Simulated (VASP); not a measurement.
# SbP in VASP: further runs, part 2 of 2

VASP 6.6.1. Earlier steps stand in the parts before.

## (3) Single point, PBE

This run uses another cell than the first one, of 21.05 Å³/atom.

INCAR

```
SYSTEM = SbP
PREC     = Accurate       ! precision mode
ENCUT    = 500            ! plane-wave cutoff, eV
EDIFF    = 1E-6           ! SCF threshold, eV
ISMEAR   = 0              ! smearing method
SIGMA    = 0.2            ! smearing width, eV
LREAL    = .FALSE.        ! projectors in reciprocal space
LASPH    = .TRUE.         ! aspherical terms in the spheres
NELM     = 120            ! most SCF steps
ALGO     = Normal         ! electronic algorithm
ISIF     = 2              ! what is computed and relaxed
LWAVE    = .FALSE.        ! write WAVECAR
LCHARG   = .TRUE.         ! write CHGCAR
GGA      = PE             ! functional
LELF     = .TRUE.         ! ELF
LVHAR    = .TRUE.       
NBANDS   = 12             ! bands
GGA_COMPAT= .FALSE.
```

KPOINTS

```
Automatic mesh
0
G
  5 5 5
  0 0 0
```

POSCAR

```
SbP
1.0
    3.4786096106      0.0000000000      0.0000000000
    0.0000000000      3.4786096106      0.0000000000
    0.0000000000      0.0000000000      3.4786096106
Sb P
1 1
Direct
    0.0000000000      0.0000000000      0.0000000000
    0.5000000000      0.5000000000      0.5000000000
```

Potentials or basis: VASP PAW PBE potentials, release 64 (Sb, P).

On the command line:

```console
> cat potpaw_PBE.64/Sb/POTCAR potpaw_PBE.64/P/POTCAR > POTCAR
> mpirun -np 1 vasp_std > vasp.out
```

OUTCAR:

```text
SYSTEM = SbP
   PREC = Accurate
   ENCUT = 500
   EDIFF = 1E-6
   ISMEAR = 0
   LREAL = .FALSE.
   LASPH = .TRUE.
   NELM = 120
   ISIF = 2
   GGA = PE

 ion  position               nearest neighbor table
   1  0.000  0.000  0.000-   2 3.01   2 3.01   2 3.01   2 3.01   2 3.01   2 3.01   2 3.01   2 3.01

   2  0.500  0.500  0.500-   1 3.01   1 3.01   1 3.01   1 3.01   1 3.01   1 3.01   1 3.01   1 3.01

  LATTYP: Found a simple cubic cell.
 ALAT       =     3.4786096106

  Lattice vectors:

 A1 = (   3.4786096106,   0.0000000000,   0.0000000000)
 A2 = (   0.0000000000,   3.4786096106,   0.0000000000)
 A3 = (   0.0000000000,   0.0000000000,   3.4786096106)

Analysis of symmetry for initial positions (statically):
=====================================================================
 Subroutine PRICEL returns:
 Original cell was already a primitive cell.

 Routine SETGRP: Setting up the symmetry group for a
 simple cubic supercell.

 Subroutine GETGRP returns: Found 48 space group operations
 (whereof 48 operations were pure point group operations)
 out of a pool of 48 trial point group operations.

The static configuration has the point symmetry O_h .
[... 159 lines left out ...]
      4       6.4650      2.00000
      5       6.4650      2.00000
      6      11.7877      0.00000
      7      11.7877      0.00000
      8      14.5941      0.00000
      9      14.5941      0.00000
     10      14.5941      0.00000
     11      19.7201      0.00000
     12      19.7201      0.00000
[... 121 lines left out ...]
 k-point    10 :       0.4000    0.4000    0.4000
  band No.  band energies     occupation
      1      -0.4553      2.00000
      2       0.8180      2.00000
      3       4.6834      2.00000
      4       4.6834      2.00000
      5       4.7609      2.00000
      6       7.0907      2.00000
      7       7.0907      2.00000
      8       8.8127      0.35145
      9      20.4146      0.00000
     10      21.4512      0.00000
     11      21.4512      0.00000
     12      23.9956      0.00000

------------------------ aborting loop because EDIFF is reached ----------------------------------------

  FORCE on cell =-STRESS in cart. coord.  units (eV):
  Direction    XX          YY          ZZ          XY          YZ          ZX
  --------------------------------------------------------------------------------------
  -------------------------------------------------------------------------------------
  Total       -0.1753988     -0.1753988     -0.1753988      0.0000000      0.0000000     -0.0000000
  in kB       -6.6760575     -6.6760575     -6.6760575      0.0000000      0.0000000     -0.0000000
  external PRESSURE =      -6.6760575 kB  Pullay stress =       0.0000000 kB

 VOLUME and BASIS-vectors are now :
 -----------------------------------------------------------------------------
  energy-cutoff  :      500.00
  volume of cell :       42.09
      direct lattice vectors                 reciprocal lattice vectors
     3.478609611  0.000000000  0.000000000     0.287471177  0.000000000  0.000000000
     0.000000000  3.478609611  0.000000000     0.000000000  0.287471177  0.000000000
     0.000000000  0.000000000  3.478609611     0.000000000  0.000000000  0.287471177

 POSITION                                       TOTAL-FORCE (eV/Angst)
 -----------------------------------------------------------------------------------
      0.00000      0.00000      0.00000         0.000000      0.000000      0.000000
      1.73930      1.73930      1.73930         0.000000      0.000000      0.000000
 -----------------------------------------------------------------------------------
    total drift:                               -0.000000      0.000000      0.000000

  FREE ENERGIE OF THE ION-ELECTRON SYSTEM (eV)
  ---------------------------------------------------
  free  energy   TOTEN  =        -8.4752367176 eV

  energy  without entropy=       -8.4176811707  energy(sigma->0) =       -8.44645894
```

OSZICAR:

```text
N       E                     dE             d eps       ncg     rms          rms(c)
DAV:   1     0.252897358818E+02    0.25290E+02   -0.36980E+03   240   0.646E+02
DAV:   2    -0.693607177283E+01   -0.32226E+02   -0.31098E+02   288   0.108E+02
DAV:   3    -0.865501961840E+01   -0.17189E+01   -0.16571E+01   296   0.243E+01
DAV:   4    -0.867031763217E+01   -0.15298E-01   -0.15247E-01   272   0.273E+00
DAV:   5    -0.867044035320E+01   -0.12272E-03   -0.12272E-03   288   0.264E-01    0.371E+00
DAV:   6    -0.847661408766E+01    0.19383E+00   -0.10530E+00   256   0.327E+00    0.214E+00
DAV:   7    -0.847678893445E+01   -0.17485E-03   -0.43932E-02   276   0.119E+00    0.113E+00
DAV:   8    -0.847531235338E+01    0.14766E-02   -0.54072E-03   260   0.396E-01    0.100E-01
DAV:   9    -0.847521171922E+01    0.10063E-03   -0.93312E-04   288   0.126E-01    0.591E-02
DAV:  10    -0.847523872878E+01   -0.27010E-04   -0.81969E-05   268   0.563E-02    0.225E-02
DAV:  11    -0.847523749498E+01    0.12338E-05   -0.53079E-06   284   0.110E-02    0.653E-03
DAV:  12    -0.847523671763E+01    0.77735E-06   -0.31822E-07   168   0.369E-03
   1 F= -.84752367E+01 E0= -.84464589E+01  d E =-.575555E-01
```

It took 12 s on 1 thread of Intel Xeon 8259CL, shared host; peak memory 0.15 GiB.

What came out:

```yaml
Free_energy: -8.4752 eV
Pressure: -0.7 GPa
Band_gap_on_the_k_mesh: zero (bands 5 and 6 overlap by 2.08 eV)
```

Levels at points of the mesh, in eV from the Fermi level:
```tsv
k point	band 1	band 2	band 3	band 4	band 5	band 6	band 7	band 8	band 9	band 10
(0.00, 0.00, 0.00)	-13.98	-5.47	-2.22	-2.22	-2.22	3.11	3.11	5.91	5.91	5.91
```

Caveat: the k points lie up to 0.36 Å⁻¹ apart, too coarse for converged energies and pressures of a metal; spin-orbit coupling is left out, which moves the levels of the heavy elements.

## (4) Single point, PBE

This run uses another cell than the first one, of 21.00 Å³/atom.

INCAR

```
PREC     = Accurate       # precision mode
ENCUT    = 500            # plane-wave cutoff, eV
EDIFF    = 1E-6           # SCF threshold, eV
ISMEAR   = 0              # smearing method
SIGMA    = 0.2            # smearing width, eV
LREAL    = F              # projectors in reciprocal space
LASPH    = T              # aspherical terms in the spheres
NELM     = 120            # most SCF steps
ALGO     = Normal         # electronic algorithm
ISIF     = 2              # what is computed and relaxed
LWAVE    = F              # write WAVECAR
LCHARG   = T              # write CHGCAR
GGA      = PE             # functional
LELF     = T              # ELF
LVHAR    = T            
NBANDS   = 12             # bands
GGA_COMPAT= F
```

KPOINTS

```
regular mesh
0
Gamma
  5 5 5
```

POSCAR

```
SbP
1.0
    3.4632596738      0.0000000000      0.0000000000
    0.0000000000      3.4632596738      0.0000000000
    0.0000000000      0.0000000000      3.5012592282
Sb P
1 1
Direct
    0.5000000000      0.5000000000      0.5000000000
    0.0000000000      0.0000000000      0.0000000000
```

On the command line:

```console
> cat potpaw_PBE.64/Sb/POTCAR potpaw_PBE.64/P/POTCAR > POTCAR
> mpirun -np 1 vasp_std > vasp.out
```

Wall time 17 s (1 thread of Intel Xeon 8259CL, shared host); peak memory 0.16 GiB.

It converged, with:

* Free energy: -8.4757 eV
* Pressure: -0.5 GPa
* Band gap on the k mesh: zero (bands 5 and 6 overlap by 2.17 eV)

Levels at points of the mesh, in eV from the Fermi level:
```csv
k point,band 2,band 3,band 4,band 5,band 6,band 7,band 8,band 9
"(0.00, 0.00, 0.00)",-5.47,-2.36,-2.16,-2.16,3.05,3.14,5.89,5.95
```

Caveat: the k points lie up to 0.36 Å⁻¹ apart, too coarse for converged energies and pressures of a metal; spin-orbit coupling is left out, which moves the levels of the heavy elements.

## (5) Summary

```csv
cell,gap on the mesh (eV),pressure (GPa)
"a = 3.465 Å, 2 atoms",none,0.2
"a = 3.479 Å, 2 atoms",none,-0.7
"a = 3.463, b = 3.463, c = 3.501 Å, 2 atoms",none,-0.5
```

Alike in all rows: task single point; level PBE; potentials or basis VASP PAW PBE potentials, release 64 (Sb, P); no spin polarisation; k mesh 5 × 5 × 5; cutoff (eV) 500; smearing gaussian 0.2 eV.

Caveats: all runs use coarse meshes; spin-orbit coupling is left out, which moves the levels of the heavy elements.

Absolute energies hang on the potentials; compare differences alone.
